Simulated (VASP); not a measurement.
Here is the system:

```
Ce
1.0
    3.37574     0.00000     0.00000
    0.00000     3.37574     0.00000
    0.00000     0.00000     3.37574
Ce
1
Direct
  0.00000   0.00000   0.00000
```
Starting moments (μB, in the order of the record's atoms Ce): 1.0.

All values below come from r2SCAN meta-GGA, VASP's PBE PAW potentials (set 64) (plane waves; VASP). Run with 400 eV cut-off, 10×10×10 Γ-centred mesh, first-order Methfessel-Paxton smearing of 0.10 eV, potentials Ce.

Energy and stress use the plane-wave basis of the starting cell.

Problem. The ions, cell shape and volume are relaxed. Give the cell that the relaxation ends in.

Solution. 
```
Ce
1.0
    2.88195     0.00000     0.00000
    0.00000     2.88195     0.00000
    0.00000     0.00000     2.88195
Ce
1
Cartesian
  0.00000   0.00000   0.00000
```
Space group Pm-3m (221), at a tolerance of 0.03 Å. The cell ends with 0.00 μB, on the sites 0.00 μB.

Problem. How do energy and volume change from the first to the last step?

Solution. The energy (σ→0) changes by -367.1 meV/atom and the volume by -37.8 %, in 8 ionic steps.

The structure was generated: Ce was put into the simple-cubic type (Pm-3m), which need not be its known phase. This run relaxes it. Symmetry was kept, so distortions that lower it aren't found.
